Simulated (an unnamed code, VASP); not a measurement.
# Cross-check of H24C176N (C(110) slab, H on the bottom face, stepped) between VASP and the unnamed code

Wanted: the spread between two codes on one cell, functional and k mesh. Of the first pair: The structure shown is the start of the unnamed-code relaxation below; VASP solves that cell, so the two are compared at the walk's first step.

Program: the unnamed code. Level of theory: plane waves, with VASP 6.6.1 beside it; PBE with D3(BJ). Results are calculated unless marked as measured.

**1. The starting structure**

The cell holds 201 atoms: 176 C, 1 N and 24 H. Cell: a = 10.089 Å, b = 10.701 Å, c = 19.718 Å, α = 90.0°, β = 90.0°, γ = 90.0°. It derives from C (diamond-structure). As first built, before any earlier steps moved the atoms or strained the cell (in the runner's words): diamond-structure C (a = 3.567 A), (110) slab of 8 atomic planes, 4 x 3 surface cells, H on the broken bonds of the bottom face; the top repeat layer removed from half of the cell (two steps); displaced by a Gaussian of 0.02 A. Vacuum lies along c. Nearest the centre at fractional (0.625, 0.832, 0.555): N177 at 0.00 Å, C158 at 1.53 Å, C172 at 1.54 Å, C171 at 1.56 Å, C174 at 1.60 Å, C175 at 2.45 Å, C159 at 2.50 Å, C100 at 2.51 Å.

**2. The unnamed code: relaxation, PBE with D3(BJ)**

The unnamed code runs on its default PAW (the set named soft_2) files.

The two programs are compared at the cell with which this relaxation starts, whose forces are those of its first step.

input.yaml

```yaml
crystal:
  lattice:
    - [10.089, 0.0, 0.0]
    - [0.0, 10.701, 0.0]
    - [0.0, 0.0, 19.71786]
  atoms:
    - { symbol: C, position: [0.87196, 0.17091, 0.29943] }
    - { symbol: C, position: [0.00066, 0.08152, 0.29845] }
    - { symbol: C, position: [0.99986, 0.00074, 0.3615] }
    - { symbol: C, position: [0.87519, 0.25202, 0.36223] }
    - { symbol: C, position: [0.87451, 0.16757, 0.42609] }
    - { symbol: C, position: [0.99934, 0.0848, 0.42528] }
    - { symbol: C, position: [0.99955, 0.0013, 0.48915] }
    - { symbol: C, position: [0.87454, 0.25068, 0.49062] }
    - { symbol: C, position: [0.87509, 0.16549, 0.55487] }
    - { symbol: C, position: [0.99985, 0.08506, 0.55298] }
    - { symbol: C, position: [0.00284, 0.0012, 0.61623] }
    - { symbol: C, position: [0.87887, 0.24839, 0.62213] }
    - { symbol: C, position: [0.8787, 0.14907, 0.679] }
    - { symbol: C, position: [0.01458, 0.07943, 0.68166] }
    - { symbol: C, position: [0.12383, 0.1692, 0.29813] }
    - { symbol: C, position: [0.25214, 0.08503, 0.29974] }
    - { symbol: C, position: [0.25022, 0.00113, 0.36155] }
    - { symbol: C, position: [0.1247, 0.25326, 0.36122] }
    - { symbol: C, position: [0.12447, 0.16862, 0.42465] }
    - { symbol: C, position: [0.24985, 0.08506, 0.4247] }
    - { symbol: C, position: [0.24989, 0.00196, 0.48777] }
    - { symbol: C, position: [0.12467, 0.25218, 0.48808] }
    - { symbol: C, position: [0.12536, 0.16945, 0.5513] }
    - { symbol: C, position: [0.25004, 0.08723, 0.55051] }
    - { symbol: C, position: [0.25042, 0.00814, 0.61333] }
    - { symbol: C, position: [0.12643, 0.25562, 0.61353] }
    - { symbol: C, position: [0.12307, 0.17922, 0.67952] }
    - { symbol: C, position: [0.25119, 0.1072, 0.6799] }
    - { symbol: C, position: [0.24945, 0.00758, 0.73015] }
    - { symbol: C, position: [0.12121, 0.28892, 0.72846] }
[... 138 lines left out ...]
    - { symbol: C, position: [0.75037, 0.75081, 0.4258] }
    - { symbol: C, position: [0.75006, 0.66667, 0.49053] }
    - { symbol: C, position: [0.6255, 0.91722, 0.49057] }
    - { symbol: "N", position: [0.62502, 0.83214, 0.55484] }
    - { symbol: C, position: [0.74987, 0.74856, 0.55549] }
    - { symbol: C, position: [0.74969, 0.65718, 0.62322] }
    - { symbol: C, position: [0.62138, 0.91507, 0.62203] }
    - { symbol: C, position: [0.62168, 0.81589, 0.67892] }
    - { symbol: C, position: [0.74983, 0.7559, 0.67755] }
    - { symbol: H, position: [0.87351, 0.22262, 0.2541] }
    - { symbol: H, position: [0.00274, 0.02634, 0.2536] }
    - { symbol: H, position: [0.12151, 0.2256, 0.25277] }
    - { symbol: H, position: [0.25425, 0.02697, 0.2527] }
    - { symbol: H, position: [0.87621, 0.55895, 0.25271] }
    - { symbol: H, position: [0.9973, 0.36039, 0.25263] }
    - { symbol: H, position: [0.37429, 0.2256, 0.25217] }
    - { symbol: H, position: [0.50362, 0.0232, 0.25294] }
    - { symbol: H, position: [0.12158, 0.55817, 0.25246] }
    - { symbol: H, position: [0.25027, 0.35799, 0.25522] }
    - { symbol: H, position: [0.87624, 0.89166, 0.25358] }
    - { symbol: H, position: [0.00078, 0.69137, 0.25361] }
    - { symbol: H, position: [0.62397, 0.22529, 0.2525] }
    - { symbol: H, position: [0.74884, 0.02714, 0.2549] }
    - { symbol: H, position: [0.37699, 0.56202, 0.2537] }
    - { symbol: H, position: [0.49927, 0.3574, 0.25477] }
    - { symbol: H, position: [0.12735, 0.89309, 0.25089] }
    - { symbol: H, position: [0.25066, 0.69458, 0.25214] }
    - { symbol: H, position: [0.62267, 0.56018, 0.2534] }
    - { symbol: H, position: [0.74932, 0.35891, 0.25302] }
    - { symbol: H, position: [0.37588, 0.89258, 0.25126] }
    - { symbol: H, position: [0.50048, 0.69209, 0.25327] }
    - { symbol: H, position: [0.62699, 0.8922, 0.25336] }
    - { symbol: H, position: [0.74957, 0.6925, 0.25478] }
kpoints:
  mp_grid: { grid: [1, 1, 1] }
hamiltonian:
  xc: pbe
  dispersion: d3bj
scf:
  occupations: { method: fermi_dirac, width: 0.05 }
output:
  forces: true
  eigenvalues: true
relax:
  f_tol: 0.05
  max_steps: 90
  constraints:
    - { sites: [0, 1, 14, 15, 30, 31, 32, 44, 45, 46, 47, 59, 60, 61, 62, 75, 76, 78, 89, 90, 91, 92, 103, 104, 105, 118, 119, 120, 134, 135, 136, 148, 149, 163, 164, 165, 177, 178, 179, 180, 181, 182, 183, 184, 185, 186, 187, 188, 189, 190, 191, 192, 193, 194, 195, 196, 197, 198, 199, 200], fix: xyz }
```

On the command line:

```bash
dft run input.yaml --threads 8 --pin off --max-ram 15872MiB --backend cpu --events-out ev --progress --plain --runs-dir out
```

Numbers of over 12 decimals in the logs are rounded to 6 here.

The program printed:

```text
Engine: dft, aarch64-unknown-linux-gnu
Pseudopotentials: kind: paw
Pseudopotential: C, paw, valence charge 4, recommended cutoff 420 eV (normal), C.paw
Pseudopotential: N, paw, valence charge 5, recommended cutoff 420 eV (normal), N.paw
Pseudopotential: H, paw, valence charge 1, recommended cutoff 420 eV (normal), H.paw
Functional definition: PBE
  parameter kappa = 0.804
  parameter beta = 0.066725
  exchange = pbe_x(kappa = kappa, mu = beta*pi^2/3)
  correlation = pbe_c(beta = beta)
Crystal: 201 atoms, lattice volume = 2128.787 Å³
Basis set: ecut = 420 eV, 41567 PW (Γ), exchange–correlation on 144×144×270 points (8 copies of the dense FFT grid, shifted against one another)
Bands: 568, of which v1, the nominal top of the filled ones, is band 367 counted from 1 (366 counted from 0)
Symmetry: 1 space group operations
Space group: P1 (ITA 1), of the structure as read, at distance tolerance 1.3e-4 Å
k-points: 1
Non-local potential: C, projectors of the file, l = 0: 2, l = 1: 2, l = 2: 1
Non-local potential: N, projectors of the file, l = 0: 2, l = 1: 2, l = 2: 1
Non-local potential: H, projectors of the file, l = 0: 2, l = 1: 1
PAW form: soft (Blöchl's): semilocal exchange-correlation on the pseudo side does not see the compensation charge
PAW one-centre angular grid: C, 110 points (default); XC on 64 Gauss nodes
PAW one-centre angular grid: N, 110 points (default); XC on 64 Gauss nodes
PAW one-centre angular grid: H, 110 points (default); XC on 64 Gauss nodes
Initial density: superposition of atomic densities (neutral atoms: chi_scale 0, normalization atom), corrected by the library's trained network
Initial wavefunctions: pseudopotential atomic-orbital guess
Functional: x = pbe(κ = 0.804, μ = 0.219515), c = pbe(β = 0.066725)
SCF iter   1: F=—  HF=-44899.098640 eV  |F-HF|=—  |Δ(HF+E_count)|=         —  Δρ=1.19e-2  dr2=1.77e1  ethr=1.77e-3  ⟨swp⟩=7.0  Hψ=2981  notcnv=0  defer=165
preconditioner: auto → LDOS  [metal: Δε(μ)=0.149 eV  Ē_g=15.994 eV  σ=0.050 eV  W_gap=0.49  n_scr=426 (ndim 8)  ℏωp=21.8 eV  f_vac=0.426  D(μ)=17.47/eV (n_scr^D=60)  β→1.0]
SCF iter   2: F=—  HF=-44898.710223 eV  |F-HF|=—  |Δ(HF+E_count)|=   3.88e-1  Δρ=1.59e-2  dr2=1.15e1  ethr=1.77e-3  ⟨swp⟩=4.0  Hψ=993  notcnv=0  defer=191
SCF iter   3: F=—  HF=-44897.357037 eV  |F-HF|=—  |Δ(HF+E_count)|=    1.35e0  Δρ=5.35e-3  dr2=1.24e0  ethr=1.57e-3  ⟨swp⟩=2.0  Hψ=675  notcnv=0  defer=188
SCF iter   4: F=—  HF=-44897.288812 eV  |F-HF|=—  |Δ(HF+E_count)|=   6.82e-2  Δρ=2.98e-3  dr2=3.55e-1  ethr=1.69e-4  ⟨swp⟩=5.0  Hψ=615  notcnv=0  defer=191
SCF iter   5: F=—  HF=-44897.236560 eV  |F-HF|=—  |Δ(HF+E_count)|=   5.23e-2  Δρ=1.91e-3  dr2=1.63e-1  ethr=4.85e-5  ⟨swp⟩=3.0  Hψ=994  notcnv=0  defer=192
SCF iter   6: F=—  HF=-44897.222832 eV  |F-HF|=—  |Δ(HF+E_count)|=   1.37e-2  Δρ=1.19e-3  dr2=4.82e-2  ethr=2.22e-5  ⟨swp⟩=2.0  Hψ=591  notcnv=0  defer=192
SCF iter   7: F=—  HF=-44897.222769 eV  |F-HF|=—  |Δ(HF+E_count)|=   6.28e-5  Δρ=5.85e-4  dr2=8.93e-3  ethr=6.57e-6  ⟨swp⟩=2.0  Hψ=587  notcnv=0  defer=192
SCF iter   8: F=—  HF=-44897.222976 eV  |F-HF|=—  |Δ(HF+E_count)|=   2.07e-4  Δρ=2.58e-4  dr2=2.25e-3  ethr=1.22e-6  ⟨swp⟩=2.0  Hψ=739  notcnv=0  defer=193
SCF iter   9: F=—  HF=-44897.223011 eV  |F-HF|=—  |Δ(HF+E_count)|=   3.50e-5  Δρ=1.27e-4  dr2=5.91e-4  ethr=3.07e-7  ⟨swp⟩=2.0  Hψ=654  notcnv=0  defer=193
SCF iter  10: F=—  HF=-44897.223051 eV  |F-HF|=—  |Δ(HF+E_count)|=   3.95e-5  Δρ=7.11e-5  dr2=1.87e-4  ethr=8.07e-8  ⟨swp⟩=3.0  Hψ=741  notcnv=0  defer=193
SCF iter  11: F=-44897.223041 eV  HF=-44897.223063 eV  |F-HF|=2.19e-5  |Δ(HF+E_count)|=   1.18e-5  Δρ=4.14e-5  dr2=5.77e-5  ethr=8.53e-9  ⟨swp⟩=29.0  Hψ=5215  notcnv=0
SCF 1 converged in 11 iterations: F = -44897.223041 eV  dr2 = 5.77e-5
  greatest PAW one-centre occupation: 0.781 electrons in one spin orbital (limit 2), on the N atom at site 171 (counted from 0), in its partial waves of l = 0
relax step   1: F+E_penalty+E_count = -44897.22304063 eV  Δ(F+E_penalty+E_count) = +0.000e0 eV  max|allowed force component| = 1.621e0 eV/Å  Δτ_max = 0.0000 Å  (11 SCF iters, dr2 threshold 6.25e-5 eV, accepted)
Initial density: handed on by an earlier stage of this run
Initial wavefunctions: those handed on with the density
iter 1 solved again at ethr=1.53e-5 eV; its pass at ethr=3.10e-3 eV (dr2=1.12e-1 eV) is discarded
SCF iter   1: F=—  HF=-44897.327223 eV  |F-HF|=—  |Δ(HF+E_count)|=         —  Δρ=2.05e-3  dr2=1.12e-1  ethr=1.53e-5  ⟨swp⟩=2.0  Hψ=1570  notcnv=0  defer=189
preconditioner: auto → LDOS  [insulator: Δε(μ)=0.389 eV  Ē_g=15.960 eV  σ=0.050 eV  W_gap=0.53  n_scr=426 (ndim 8)  ℏωp=21.8 eV  f_vac=0.429  D(μ)=11.28/eV (n_scr^D=38)  ε∞_Penn≈2.9  β→1.0]
SCF iter   2: F=—  HF=-44897.320944 eV  |F-HF|=—  |Δ(HF+E_count)|=   6.28e-3  Δρ=1.35e-3  dr2=7.46e-2  ethr=1.52e-5  ⟨swp⟩=3.0  Hψ=751  notcnv=0  defer=189
[...]
- { symbol: C, position: [0.878972, 0.815301, 0.680842] }
    - { symbol: C, position: [0.015816, 0.744427, 0.681828] }
    - { symbol: C, position: [0.6245, 0.166570, 0.296890] }
    - { symbol: C, position: [0.74995, 0.081840, 0.298820] }
    - { symbol: C, position: [0.74733, 0.00182, 0.362050] }
    - { symbol: C, position: [0.6245, 0.25176, 0.361570] }
    - { symbol: C, position: [0.624650, 0.167822, 0.426123] }
    - { symbol: C, position: [0.748786, 0.084471, 0.426496] }
    - { symbol: C, position: [0.749568, -0.000524023, 0.491424] }
    - { symbol: C, position: [0.625220, 0.250655, 0.490870] }
    - { symbol: C, position: [0.625018, 0.165714, 0.555538] }
    - { symbol: C, position: [0.749057, 0.081258, 0.556734] }
    - { symbol: C, position: [0.750299, 0.991769, 0.626452] }
    - { symbol: C, position: [0.620982, 0.249093, 0.622585] }
    - { symbol: C, position: [0.621622, 0.152191, 0.680804] }
    - { symbol: C, position: [0.750776, 0.092966, 0.679787] }
    - { symbol: C, position: [0.37227, 0.50115, 0.299010] }
    - { symbol: C, position: [0.498600, 0.416280, 0.299800] }
    - { symbol: C, position: [0.49842, 0.334380, 0.361020] }
    - { symbol: C, position: [0.375351, 0.584448, 0.361790] }
    - { symbol: C, position: [0.375648, 0.501409, 0.425302] }
    - { symbol: C, position: [0.500251, 0.417465, 0.425512] }
    - { symbol: C, position: [0.500477, 0.334586, 0.489448] }
    - { symbol: C, position: [0.375339, 0.585521, 0.488215] }
[...]
- { symbol: C, position: [0.750609, 0.750737, 0.425423] }
    - { symbol: C, position: [0.750173, 0.666252, 0.489955] }
    - { symbol: C, position: [0.625628, 0.915403, 0.489236] }
    - { symbol: N, position: [0.625666, 0.828050, 0.549072] }
    - { symbol: C, position: [0.748849, 0.749222, 0.554140] }
    - { symbol: C, position: [0.748915, 0.659710, 0.623776] }
    - { symbol: C, position: [0.621027, 0.921602, 0.634873] }
    - { symbol: C, position: [0.621496, 0.819506, 0.681416] }
    - { symbol: C, position: [0.751189, 0.757585, 0.678332] }
    - { symbol: H, position: [0.87351, 0.222620, 0.254100] }
    - { symbol: H, position: [0.00274, 0.026340, 0.253600] }
    - { symbol: H, position: [0.12151, 0.225600, 0.25277] }
    - { symbol: H, position: [0.25425, 0.026970, 0.252700] }
    - { symbol: H, position: [0.87621, 0.55895, 0.252710] }
    - { symbol: H, position: [0.9973, 0.360390, 0.252630] }
    - { symbol: H, position: [0.37429, 0.225600, 0.252170] }
    - { symbol: H, position: [0.50362, 0.023200, 0.252940] }
    - { symbol: H, position: [0.121580, 0.558170, 0.252460] }
    - { symbol: H, position: [0.25027, 0.357990, 0.25522] }
    - { symbol: H, position: [0.876240, 0.89166, 0.25358] }
    - { symbol: H, position: [0.00078, 0.691370, 0.253610] }
    - { symbol: H, position: [0.62397, 0.225290, 0.252500] }
    - { symbol: H, position: [0.74884, 0.027140, 0.2549] }
    - { symbol: H, position: [0.376990, 0.562020, 0.2537] }
    - { symbol: H, position: [0.49927, 0.357400, 0.25477] }
    - { symbol: H, position: [0.12735, 0.893090, 0.250890] }
    - { symbol: H, position: [0.25066, 0.69458, 0.25214] }
    - { symbol: H, position: [0.622670, 0.56018, 0.2534] }
    - { symbol: H, position: [0.74932, 0.358910, 0.253020] }
    - { symbol: H, position: [0.37588, 0.892580, 0.251260] }
    - { symbol: H, position: [0.50048, 0.69209, 0.25327] }
    - { symbol: H, position: [0.62699, 0.892200, 0.253360] }
    - { symbol: H, position: [0.74957, 0.692500, 0.254780] }
```

Wall time 5.3 min (8 threads of Arm Neoverse V1, shared host); peak memory 3.2 GiB.

**3. VASP: single point, PBE with D3(BJ), start cell, pair 1**

The same cell, functional, mesh and smearing now go to VASP, with its own data sets.

Lines of VASP's logs that name or quote its potential files are left out.

INCAR

```
SYSTEM = H24C176N
PREC = Accurate
ENCUT = 520
EDIFF = 1E-06
NELM = 120
ISMEAR = -1
SIGMA = 0.05
LREAL = Auto
ALGO = Normal
GGA = PE
IVDW = 12
NBANDS = 507
LORBIT = 11
LWAVE = .FALSE.
LCHARG = .FALSE.
ISIF = 2
LASPH = .TRUE.
GGA_COMPAT = .FALSE.
```

POSCAR

```
H24C176N
1.0
   10.0890000000      0.0000000000      0.0000000000
    0.0000000000     10.7010000000      0.0000000000
    0.0000000000      0.0000000000     19.7178600000
C N H
176 1 24
Direct
    0.8719595599      0.1709092608      0.2994290455
    0.0006640896      0.0815157462      0.2984502375
[... 35 atom lines left out ...]
    0.8743978591      0.5841510139      0.4905400485
[... 11 atom lines left out ...]
    0.5001585886      0.0843285674      0.4255684948
    0.5004856775      0.0009905616      0.4893076632
[... 2 atom lines left out ...]
    0.5003072653      0.0848331932      0.5529910447
    0.4976509069      0.0010279413      0.6164411351
[... 2 atom lines left out ...]
    0.4881157697      0.0808242220      0.6809917506
[... 21 atom lines left out ...]
    0.8746555655      0.8346322774      0.4261415793
[... 2 atom lines left out ...]
    0.8744573298      0.9175684515      0.4905400485
    0.8749529190      0.8323053920      0.5548320152
    0.9997224700      0.7517708625      0.5530011878
[... 1 atom line left out ...]
    0.8787590445      0.9151574619      0.6219691184
    0.8779363663      0.8159985048      0.6789276321
[... 6 atom lines left out ...]
    0.7491822777      0.0846836744      0.4262277955
    0.7498166320      0.0001308289      0.4907175525
[... 1 atom line left out ...]
    0.6249776985      0.1654892066      0.5547610136
    0.7500049559      0.0818054387      0.5555876753
    0.7501338091      0.9903466966      0.6233282922
[... 2 atom lines left out ...]
    0.7505897512      0.0893000654      0.6774923851
[... 7 atom lines left out ...]
    0.3755178908      0.5854406130      0.4883187121
[... 3 atom lines left out ...]
    0.3735057984      0.5887580600      0.6133779224
[... 12 atom lines left out ...]
    0.2500446030      0.7540136436      0.5506175619
[... 13 atom lines left out ...]
    0.6256814352      0.5837678722      0.4904994761
    0.6250371692      0.4987384357      0.5548320152
[... 2 atom lines left out ...]
    0.6210427198      0.5816091954      0.6220502631
[... 6 atom lines left out ...]
    0.3755773615      0.8344640688      0.4250410542
    0.5008226782      0.7508083357      0.4255279224
    0.5006839132      0.6676105037      0.4893380925
    0.3753989494      0.9186337725      0.4881513511
    0.3747645951      0.8359872909      0.5513377212
    0.5003270889      0.7515559294      0.5530620463
    0.4972247002      0.6677039529      0.6163904197
    0.3738824462      0.9221474629      0.6134083516
    0.3777282189      0.8459957013      0.6794905735
    0.4861334126      0.7463975329      0.6815699067
[... 4 atom lines left out ...]
    0.6237089900      0.9176058312      0.3621589767
    0.6253741699      0.8337818895      0.4260908638
    0.7503716919      0.7508083357      0.4258017858
    0.7500644266      0.6666666667      0.4905299054
    0.6255030231      0.9172226895      0.4905704777
    0.7498661909      0.7485562097      0.5554913160
    0.7496877788      0.6571815718      0.6232217898
    0.6213797205      0.9150733576      0.6220299769
    0.6216770740      0.8158863658      0.6789174890
    0.7498265438      0.7559013176      0.6775481721
    0.6250173456      0.8321371834      0.5548421583
[... 23 atom lines left out ...]
    0.7495688373      0.6924960284      0.2547791697
```

KPOINTS

```
Automatic mesh
0
Gamma
1 1 1
0 0 0
```

PAW data sets: C, N and H (PBE family, release 64).

On the command line:

```bash
export OMP_NUM_THREADS=3
mpirun -np 1 vasp_gam
```

The program printed:

```text
[banner, memory and clock lines left out]
running    1 mpi-ranks, on    1 nodes
[...]
Offloading initialized ...    1 GPUs detected
[...]
LDA part: xc-table for (Slater+PW92), standard interpolation
 POSCAR, INCAR and KPOINTS ok, starting setup
[...]
entering main loop
       N       E                     dE             d eps       ncg     rms          rms(c)
DAV:   1     0.675553112652E+04    0.67555E+04   -0.40282E+05  1038   0.139E+03
DAV:   2    -0.955806723629E+03   -0.77113E+04   -0.73217E+04  1401   0.344E+02
DAV:   3    -0.169721232445E+04   -0.74141E+03   -0.73088E+03  1300   0.108E+02
DAV:   4    -0.172260374001E+04   -0.25391E+02   -0.25282E+02  1356   0.214E+01
[...]
DAV:  29    -0.165029106753E+04   -0.45291E-05   -0.30429E-07   844   0.628E-04    0.568E-04
DAV:  30    -0.165029107072E+04   -0.31856E-05   -0.25765E-07   844   0.525E-04    0.198E-04
DAV:  31    -0.165029107116E+04   -0.43612E-06   -0.46187E-08   868   0.296E-04
   1 F= -.16801797E+04 E0= -.16801380E+04  d E =-.833967E-01
```

OUTCAR, selected parts (step 3):

```text
  FREE ENERGIE OF THE ION-ELECTRON SYSTEM (eV)
  ---------------------------------------------------
  free  energy   TOTEN  =     -1680.1796604979 eV

  energy  without entropy=    -1680.0962638126  energy(sigma->0) =    -1680.13796216
```

This run has no spin polarisation. Its electron count is odd, so without a moment it is a metal by construction.

**4. Differences**

Known differences besides the potentials themselves: the cutoff is 420 eV in the unnamed code and 520 eV in VASP (PREC = Accurate, projectors in real space). Total energies have different zeros and are not compared.

Forces on 10 of the 201 atoms, those with the largest forces and the largest differences (eV/Å; atoms numbered as in POSCAR):

```
atom        unnamed x, y, z           VASP x, y, z
  C1   1.185, -3.829, 0.751   1.195, -3.839, 0.735
  C2   -0.519, 3.239, 0.967   -0.531, 3.244, 0.962
 C59    0.070, 0.090, 0.048    0.121, 0.093, 0.064
 C60   -2.251, 1.333, 0.500   -2.271, 1.341, 0.500
 C75   -0.024, 0.161, 0.002   -0.074, 0.161, 0.023
 C76  1.290, -1.054, -1.941  1.299, -1.055, -1.935
 C91   -0.525, 3.389, 1.317   -0.520, 3.380, 1.308
C150   -0.848, 2.337, 0.684   -0.865, 2.332, 0.671
C163    0.043, 0.173, 0.011    0.088, 0.176, 0.038
C165   -0.744, 2.441, 1.551   -0.756, 2.442, 1.529
```

The forces differ by 11 meV/Å r.m.s., which is 2.1 % of the r.m.s. force of 0.515 eV/Å (both taken over all components). Where the cell holds vacuum, a pressure given here is an average over it and none of the material.

(Continued in part 2 of 2.)

[Lines on the potential files, build, host, timing and source positions are cut from VASP's logs without a mark.]

[Logs are printed without paths, hosts, clocks, repeated set-up lines and the standing remarks that a program may print on its own settings, such as how far it seeks lower states.]

[Hosts, paths, dates, database ids (printed as entryN), source tags and the programs' standing remarks are cut or masked in the printed files.]

[VASP runs that did not converge can be left out without a line of their own.]
